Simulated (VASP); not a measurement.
# KAgCl2 (alpha-NaFeO2 type (invented)) (R-3m) in VASP: further runs, part 2 of 2

VASP 6.6.1. Earlier steps stand in the parts before.

## Step 3: Relaxation of the atoms, PBE

The input, INCAR:

```
  ALGO = Normal
  EDIFF = 1E-6
  EDIFFG = -0.001
  ENCUT = 520
  GGA = PE
  IBRION = 2
  ISIF = 2
  ISMEAR = 0
  LASPH = True
  LCHARG = False
  LREAL = False
  LWAVE = False
  NELM = 100
  NSW = 80
  PREC = Accurate
  SIGMA = 0.02
```

The input, KPOINTS:

```
k-points
0
Gamma
  6 6 6
```

The input, POSCAR:

```
KAgCl2
1.0
    2.1154775990      1.2213715610      6.7130407590
   -2.1154775990      1.2213715610      6.7130407590
    0.0000000000     -2.4427431220      6.7130407590
K Ag Cl
1 1 2
Direct
    0.0000000000      0.0000000000      0.0000000000
    0.5000000000      0.5000000000      0.5000000000
    0.2384127620      0.2384127620      0.2384127620
    0.7615872380      0.7615872380      0.7615872380
```

Potentials or basis: VASP PAW PBE potentials, release 64 (K_sv, Ag, Cl).

Run with:

```console
> cat potpaw_PBE.64/K_sv/POTCAR potpaw_PBE.64/Ag/POTCAR potpaw_PBE.64/Cl/POTCAR > POTCAR
> mpirun -np 1 vasp_std > vasp.out
```

OUTCAR:

```text
EDIFF = 1E-6
   EDIFFG = -0.001
   ENCUT = 520
   GGA = PE
   IBRION = 2
   ISIF = 2
   ISMEAR = 0
   LASPH = True
   LREAL = False
   NELM = 100
   NSW = 80
   PREC = Accurate

 ion  position               nearest neighbor table
   1  0.000  0.000  0.000-   4 3.10   3 3.10   4 3.10   4 3.10   3 3.10   3 3.10
   2  0.500  0.500  0.500-   3 2.84   4 2.84   3 2.84   3 2.84   4 2.84   4 2.84
   3  0.238  0.238  0.238-   2 2.84   2 2.84   2 2.84   1 3.10   1 3.10   1 3.10
   4  0.762  0.762  0.762-   2 2.84   2 2.84   2 2.84   1 3.10   1 3.10   1 3.10

  LATTYP: Found a trigonal (rhomboedric) cell.
 ALAT       =     7.1436622396
 COS(alpha) =     0.8246099175

  Lattice vectors:

 A1 = (   2.1154775990,   1.2213715610,   6.7130407590)
 A2 = (  -2.1154775990,   1.2213715610,   6.7130407590)
 A3 = (   0.0000000000,  -2.4427431220,   6.7130407590)

Analysis of symmetry for initial positions (statically):
=====================================================================
 Subroutine PRICEL returns:
 Original cell was already a primitive cell.

 Routine SETGRP: Setting up the symmetry group for a
 trigonal (rhombohedral) supercell.

 Subroutine GETGRP returns: Found 12 space group operations
 (whereof 12 operations were pure point group operations)
 out of a pool of 12 trial point group operations.

The static configuration has the point symmetry D_3d.

Analysis of symmetry for dynamics (positions and initial velocities):
=====================================================================
 Subroutine PRICEL returns:
 Original cell was already a primitive cell.

 Routine SETGRP: Setting up the symmetry group for a
 trigonal (rhombohedral) supercell.

 Subroutine GETGRP returns: Found 12 space group operations
 (whereof 12 operations were pure point group operations)
 out of a pool of 12 trial point group operations.

The dynamic configuration has the point symmetry D_3d.

 Subroutine INISYM returns: Found 12 space group operations
 (whereof 12 operations are pure point group operations),
 and found     1 'primitive' translations

----------------------------------------------------------------------------------------

                                     Primitive cell

  volume of cell :     104.0703

  direct lattice vectors                    reciprocal lattice vectors
     2.115477599  1.221371561  6.713040759     0.236353247  0.136458611  0.049654597
    -2.115477599  1.221371561  6.713040759    -0.236353247  0.136458611  0.049654597
     0.000000000 -2.442743122  6.713040759     0.000000000 -0.272917222  0.049654597

  length of vectors
     7.143662240  7.143662240  7.143662240     0.277397529  0.277397529  0.277397529

  position of ions in fractional coordinates (direct lattice)
     0.000000000  0.000000000  0.000000000
     0.500000000  0.500000000  0.500000000
     0.238412762  0.238412762  0.238412762
     0.761587238  0.761587238  0.761587238

  ion indices of the primitive-cell ions
   primitive index   ion index
                 1           1
                 2           2
                 3           3
                 4           4

----------------------------------------------------------------------------------------

 KPOINTS: k-points

Automatic generation of k-mesh.
 Grid dimensions read from file:
 generate k-points for:    6    6    6

[... 46 lines left out ...]
   number of dos      NEDOS =    301   number of ions     NIONS =      4
   total plane-waves  NPLWV = 157464
   dimension x,y,z NGX =    54 NGY =   54 NGZ =   54
   dimension x,y,z NGXF=   108 NGYF=  108 NGZF=  108
   ions per type =               1   1   2
   NGX,Y,Z   is equivalent  to a cutoff of  12.57, 12.57, 12.57 a.u.
   NGXF,Y,Z  is equivalent  to a cutoff of  25.13, 25.13, 25.13 a.u.
 SYSTEM =  unknown system
   PREC   = accura    normal or accurate (medium, high low for compatibility)
   ISTART =      0    job   : 0-new  1-cont  2-samecut
   ICHARG =      2    charge: 1-file 2-atom 10-const
   ISPIN  =      1    spin polarized calculation?
   LNONCOLLINEAR =      F non collinear calculations
   LSORBIT =      F    spin-orbit coupling
   LASPH  =      T    aspherical Exc in radial PAW
   ENCUT  =  520.0 eV  38.22 Ry    6.18 a.u.  13.28 13.28 13.28*2*pi/ulx,y,z
   NELM   =    100;   NELMIN=  2; NELMDL= -5     # of ELM steps
   EDIFF  = 0.1E-05   stopping-criterion for ELM
   LREAL  =      F    real-space projection
   EDIFFG = -.1E-02   stopping-criterion for IOM
   NSW    =     80    number of steps for IOM
   IBRION =      2    ionic relax: 0-MD 1-quasi-New 2-CG
   NFREE  =      1    steps in history (QN), initial steepest desc. (CG)
   ISIF   =      2    stress and relaxation
   ISYM   =      2    0-nonsym 1-usesym 2-fastsym
   POTIM  = 0.5000    time-step for ionic-motion
   TEBEG  =    0.0;   TEEND  =   0.0 temperature during run
   PSTRESS=    0.0 pullay stress
   NELECT =      34.0000    total number of electrons
   NUPDOWN=      -1.0000    fix difference up-down
   EMIN   =  10.00;   EMAX   =-10.00  energy-range for DOS
   EFERMI =   0.00;   METHOD = LEGACY
   ISMEAR =     0;   SIGMA  =   0.02  broadening in eV -4-tet -1-fermi 0-gaus
   EFERMI_NEDOS =   21; number of points for ismear=-14 and -15
   IALGO  =     38    algorithm
   IMIX   =      4    mixing-type and parameters
     AMIX     =   0.40;   BMIX     =  1.00
     AMIX_MAG =   1.60;   BMIX_MAG =  1.00
  volume/ion in A,a.u.               =      26.02       175.58
  Fermi-wavevector in a.u.,A,eV,Ry     =   1.127523  2.130710 17.297208  1.271309
  Thomas-Fermi vector in A             =   2.264210
   LORBIT       =      0    0 simple, 1 ext, 2 COOP (PROOUT), +10 PAW based schemes
   GGA     = PE    functional components
   LHFCALC =     F    Hartree Fock is set to
   AEXX    =    0.0000 exact exchange contribution
   IVDW    =     0    specifies the selected vdW correction
   LEPSILON=     F    determine dielectric tensor
   LRPA    =     F    only Hartree local field effects (RPA)
 conjugate gradient relaxation of ions
 non-spin polarized calculation
 Gauss-broadening in eV      SIGMA  =   0.02
  energy-cutoff  :      520.00
  volume of cell :      104.07
 maximum number of plane-waves:      2818
 NGX is ok and might be reduce to    54
   NGX = 27   NGY = 27   NGZ = 27

--------------------------------------- Ionic step        1  -------------------------------------------

 number of electron      34.0000001 magnetization

 Free energy of the ion-electron system (eV)
  ---------------------------------------------------
  ext. energy  EPLUGINS =         0.00000000
  ---------------------------------------------------
  free energy    TOTEN  =       -12.12216644 eV

  energy without entropy =      -12.12216644  energy(sigma->0) =      -12.12216644

------------------------ aborting loop because EDIFF is reached ----------------------------------------

  FORCE on cell =-STRESS in cart. coord.  units (eV):
  Direction    XX          YY          ZZ          XY          YZ          ZX
  --------------------------------------------------------------------------------------
  -------------------------------------------------------------------------------------
  Total        0.2940994      0.2940994      0.2486388      0.0000000      0.0000000      0.0000000
  in kB        4.5277037      4.5277037      3.8278306      0.0000000      0.0000000      0.0000000
  external PRESSURE =       4.2944127 kB  Pullay stress =       0.0000000 kB
[... 101 lines left out ...]
--------------------------------------- Ionic step        4  -------------------------------------------

 number of electron      34.0000000 magnetization

 Free energy of the ion-electron system (eV)
  ---------------------------------------------------
  ext. energy  EPLUGINS =         0.00000000
  ---------------------------------------------------
  free energy    TOTEN  =       -12.12222997 eV

  energy without entropy =      -12.12222997  energy(sigma->0) =      -12.12222997

 E-fermi :   1.1378     XC(G=0):  -8.6060

 val. band max:        1.0213660652   @ k =   0.5000   0.5000   0.5000
 cond. band min:       3.5666838344   @ k =   0.0000   0.0000   0.0000
 fundamental gap:      2.5453177691
 Fermi energy:         1.1377823637

 k-point     1 :       0.0000    0.0000    0.0000
  band No.  band energies     occupation
      1     -27.5536      2.00000
      2     -12.8898      2.00000
      3     -12.7553      2.00000
      4     -11.0190      2.00000
      5     -11.0190      2.00000
      6     -10.8301      2.00000
[... 565 lines left out ...]
     20       7.3874      0.00000
     21       8.8804      0.00000

 [... further k-points ...]

------------------------ aborting loop because EDIFF is reached ----------------------------------------

  FORCE on cell =-STRESS in cart. coord.  units (eV):
  Direction    XX          YY          ZZ          XY          YZ          ZX
  --------------------------------------------------------------------------------------
  -------------------------------------------------------------------------------------
  Total        0.3010938      0.3010938      0.2519074      0.0000000      0.0000000      0.0000000
  in kB        4.6353830      4.6353830      3.8781511      0.0000000      0.0000000      0.0000000
  external PRESSURE =       4.3829724 kB  Pullay stress =       0.0000000 kB
[... 19 lines left out ...]
  FREE ENERGIE OF THE ION-ELECTRON SYSTEM (eV)
  ---------------------------------------------------
  free  energy   TOTEN  =       -12.1222299702 eV

  energy  without entropy=      -12.1222299702  energy(sigma->0) =      -12.12222997

 reached required accuracy - stopping structural energy minimisation
```

OSZICAR:

```text
N       E                     dE             d eps       ncg     rms          rms(c)
DAV:   1     0.243032789021E+03    0.24303E+03   -0.16202E+04  1344   0.148E+03
DAV:   2     0.398901468736E+01   -0.23904E+03   -0.23081E+03  1676   0.324E+02
[... 23 lines left out ...]
DAV:   5    -0.121222257692E+02   -0.84912E-07   -0.23275E-06  1504   0.922E-03
   3 F= -.12122226E+02 E0= -.12122226E+02  d E =-.593317E-04
       N       E                     dE             d eps       ncg     rms          rms(c)
DAV:   1    -0.121222180634E+02    0.76208E-05   -0.34600E-03  1344   0.284E-01    0.223E-02
DAV:   2    -0.121222304508E+02   -0.12387E-04   -0.13995E-04  1574   0.695E-02    0.110E-02
DAV:   3    -0.121222299702E+02    0.48054E-06   -0.16535E-06  1402   0.973E-03
   4 F= -.12122230E+02 E0= -.12122230E+02  d E =-.635328E-04
```

CONTCAR:

```text
KAgCl2
   1.00000000000000
     2.1154775990000001    1.2213715610000000    6.7130407590000001
    -2.1154775990000001    1.2213715610000000    6.7130407590000001
     0.0000000000000000   -2.4427431220000000    6.7130407590000001
  K               Ag              Cl
     1     1     2
Direct
     0.0000000000000000    0.0000000000000000    1.0000000000000000
     0.5000000000000000    0.5000000000000000    0.5000000000000000
     0.2382154356896200    0.2382154356896200    0.2382154356896200
     0.7617845643103800    0.7617845643103800    0.7617845643103800

  0.00000000E+00  0.00000000E+00  0.00000000E+00
  0.00000000E+00  0.00000000E+00  0.00000000E+00
  0.00000000E+00  0.00000000E+00  0.00000000E+00
  0.00000000E+00  0.00000000E+00  0.00000000E+00
```

Run time: 2.7 min. Hardware: 1 thread of Intel Xeon 6975P-C (Granite Rapids), shared host; peak memory 0.43 GiB.

What came out:

```yaml
Free_energy: -12.1222 eV
Energy_gained_by_relaxing: 0.0 meV/atom
Ionic_steps: 4
Pressure_after_relaxing: 0.4 GPa
Band_gap_on_the_k_mesh: 2.55 eV (least direct gap 2.65 eV)
```

Stress tensor (GPa, compression positive):
```
0.46 0.00 0.00
0.00 0.46 0.00
0.00 0.00 0.39
```

Final structure:
```cif
data_structure
_symmetry_space_group_name_H-M 'P 1'
_symmetry_Int_Tables_number 1
_cell_length_a 7.1437
_cell_length_b 7.1437
_cell_length_c 7.1437
_cell_angle_alpha 34.451
_cell_angle_beta 34.451
_cell_angle_gamma 34.451
_cell_volume 104.07
loop_
_atom_site_label
_atom_site_type_symbol
_atom_site_fract_x
_atom_site_fract_y
_atom_site_fract_z
_atom_site_occupancy
K1 K 0.00000 0.00000 0.00000 1
Ag1 Ag 0.50000 0.50000 0.50000 1
Cl1 Cl 0.23822 0.23822 0.23822 1
Cl2 Cl 0.76178 0.76178 0.76178 1
```

Levels at points of the mesh, in eV from the valence-band top:
| k point | band 14 | band 15 | band 16 | band 17 | band 18 | band 19 | band 20 | band 21 |
| --- | --- | --- | --- | --- | --- | --- | --- | --- |
| (0.00, 0.00, 0.00) | -1.33 | -1.23 | -0.11 | -0.11 | 2.55 | 5.36 | 6.65 | 7.85 |
| (0.50, 0.00, 0.00) | -1.39 | -1.28 | -0.31 | -0.08 | 4.66 | 5.58 | 6.85 | 7.88 |
| (0.50, 0.50, 0.00) | -1.39 | -1.30 | -0.30 | -0.13 | 4.42 | 5.72 | 5.94 | 8.40 |
| (0.50, 0.50, 0.50) | -1.54 | -1.20 | 0.00 | 0.00 | 3.52 | 4.73 | 6.17 | 7.52 |

A k mesh can miss the band edges.
